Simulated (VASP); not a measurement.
Method: r2SCAN meta-GGA, VASP's PBE PAW potentials (set 64) (plane waves; VASP).

VASP ran on this input.

### POSCAR
```
Cu3Au
1
    3.7388658464    -0.0000000000    -0.0000000000
    0.0000000000     3.7388658464    -0.0000000000
    0.0000000000     0.0000000000     3.7388658464
Cu Au
3 1
Direct
  0.0000000000   0.5000000000   0.5000000000
  0.5000000000   0.0000000000   0.5000000000
  0.5000000000   0.5000000000   0.0000000000
  0.0000000000   0.0000000000   0.0000000000
```

### KPOINTS_OPT
```
k-points along high-symmetry lines
10
Line-mode
Reciprocal
  0.000000   0.000000   0.000000 ! GAMMA
  0.000000   0.500000   0.000000 ! X

  0.000000   0.500000   0.000000 ! X
  0.500000   0.500000   0.000000 ! M

  0.500000   0.500000   0.000000 ! M
  0.000000   0.000000   0.000000 ! GAMMA

  0.000000   0.000000   0.000000 ! GAMMA
  0.500000   0.500000   0.500000 ! R

  0.500000   0.500000   0.500000 ! R
  0.000000   0.500000   0.000000 ! X

  0.500000   0.500000   0.500000 ! R
  0.500000   0.500000   0.000000 ! M
```

### INCAR
```
ALGO = Normal
EDIFF = 1E-7
ENCUT = 520
ISIF = 2
ISMEAR = -5
LASPH = .TRUE.
LCHARG = .FALSE.
LEFG = .TRUE.
LMAXMIX = 6
LMIXTAU = .TRUE.
LORBIT = 11
LREAL = .FALSE.
LWAVE = .FALSE.
METAGGA = R2SCAN
NEDOS = 601
NELM = 100
PREC = Accurate
SYSTEM = Cu3Au
```

KPOINTS:
```
Automatic mesh
0
gamma
 9 9 9
0 0 0
```

POTCAR, in this order: Cu Au (PBE.64 set). Program: vasp_std.

Output

File OSZICAR:
```
       N       E                     dE             d eps       ncg     rms          rms(c)
DAV:   1     0.297837705917E+03    0.29784E+03   -0.21345E+04  1828   0.284E+03
DAV:   2    -0.571392323231E+02   -0.35498E+03   -0.34495E+03  1828   0.468E+02
DAV:   3    -0.933189947912E+02   -0.36180E+02   -0.34847E+02  2180   0.193E+02
DAV:   4    -0.945434046110E+02   -0.12244E+01   -0.12122E+01  2512   0.397E+01
DAV:   5    -0.945608326664E+02   -0.17428E-01   -0.17192E-01  2664   0.368E+00    0.161E+01
DAV:   6    -0.849097579981E+02    0.96511E+01   -0.43762E+01  2044   0.143E+02    0.924E+00
DAV:   7    -0.832442954139E+02    0.16655E+01   -0.94152E+00  1954   0.939E+01    0.470E+00
DAV:   8    -0.832854066304E+02   -0.41111E-01   -0.47984E-01  2344   0.723E+00    0.334E+00
DAV:   9    -0.832590719007E+02    0.26335E-01   -0.24965E-01  2800   0.123E+01    0.159E+00
DAV:  10    -0.832674152555E+02   -0.83434E-02   -0.12418E-01  2788   0.862E+00    0.261E-01
DAV:  11    -0.832706025605E+02   -0.31873E-02   -0.14932E-02  2560   0.120E+00    0.311E-01
DAV:  12    -0.832702928356E+02    0.30972E-03   -0.52922E-03  2282   0.180E+00    0.817E-02
DAV:  13    -0.832703517561E+02   -0.58920E-04   -0.49581E-04  2638   0.347E-01    0.194E-02
DAV:  14    -0.832703066103E+02    0.45146E-04   -0.39017E-05  2686   0.774E-02    0.617E-03
DAV:  15    -0.832703081578E+02   -0.15475E-05   -0.23521E-05  2562   0.668E-02    0.145E-02
DAV:  16    -0.832703244515E+02   -0.16294E-04   -0.53197E-06  2644   0.517E-02    0.405E-03
DAV:  17    -0.832703246541E+02   -0.20256E-06   -0.74471E-07  2248   0.107E-02    0.220E-03
DAV:  18    -0.832703256643E+02   -0.10103E-05   -0.27591E-07  1622   0.667E-03    0.164E-03
DAV:  19    -0.832703263026E+02   -0.63830E-06   -0.36555E-08   998   0.319E-03    0.604E-04
DAV:  20    -0.832703267072E+02   -0.40459E-06   -0.28314E-08   982   0.171E-03    0.256E-04
DAV:  21    -0.832703268969E+02   -0.18965E-06   -0.81387E-09   982   0.150E-03    0.124E-04
DAV:  22    -0.832703268829E+02    0.14010E-07   -0.41116E-09   976   0.142E-03
   1 F= -.83270327E+02 E0= -.83270327E+02  d E =0.000000E+00
       N       E                     dE             ncg
       N       E                     dE             ncg
```

### OUTCAR
```
------------------------ aborting loop because EDIFF is reached ----------------------------------------
  FORCE on cell =-STRESS in cart. coord.  units (eV):
  Direction    XX          YY          ZZ          XY          YZ          ZX
  --------------------------------------------------------------------------------------
  Total       -0.0599310     -0.0599310     -0.0599310     -0.0000000     -0.0000000      0.0000000
  in kB       -1.8371406     -1.8371406     -1.8371406     -0.0000000     -0.0000000      0.0000000
  external PRESSURE =      -1.8371406 kB  Pullay stress =       0.0000000 kB
  volume of cell :       52.27
      direct lattice vectors                 reciprocal lattice vectors
     3.738865846  0.000000000  0.000000000     0.267460787  0.000000000  0.000000000
     0.000000000  3.738865846  0.000000000     0.000000000  0.267460787  0.000000000
     0.000000000  0.000000000  3.738865846     0.000000000  0.000000000  0.267460787
 POSITION                                       TOTAL-FORCE (eV/Angst)
 -----------------------------------------------------------------------------------
      0.00000      1.86943      1.86943         0.000000      0.000000      0.000000
      1.86943      0.00000      1.86943         0.000000      0.000000      0.000000
      1.86943      1.86943      0.00000         0.000000      0.000000      0.000000
      0.00000      0.00000      0.00000         0.000000      0.000000      0.000000
 -----------------------------------------------------------------------------------
    total drift:                                0.000000      0.000000      0.000000
  FREE ENERGIE OF THE ION-ELECTRON SYSTEM (eV)
  ---------------------------------------------------
  free  energy   TOTEN  =       -83.2703268829 eV

  energy  without entropy=      -83.2703268829  energy(sigma->0) =      -83.27032688

 total charge

# of ion       s       p       d       tot
------------------------------------------
    1        0.423   0.364   9.226  10.013
    2        0.423   0.364   9.226  10.013
    3        0.423   0.364   9.226  10.013
    4        0.660   0.494   8.673   9.827
--------------------------------------------------
tot          1.931   1.586  36.350  39.867

 Electric field gradients after diagonalization (V/A^2)
 (convention: |V_zz| > |V_xx| > |V_yy|)
----------------------------------------------------------------------
 ion       V_xx      V_yy      V_zz     asymmetry (V_yy - V_xx)/ V_zz
----------------------------------------------------------------------
   1      -9.793    -9.793    19.586       0.000
   2      -9.793    -9.793    19.586       0.000
   3      -9.793    -9.793    19.586       0.000
   4       0.000     0.000    -0.000       0.016
```
(Selected blocks of OUTCAR.)

For a metal the tetrahedron method with Blöchl corrections gives inexact stress and forces.

The compound is Cu3Au in the L1_2 structure. It was relaxed first.
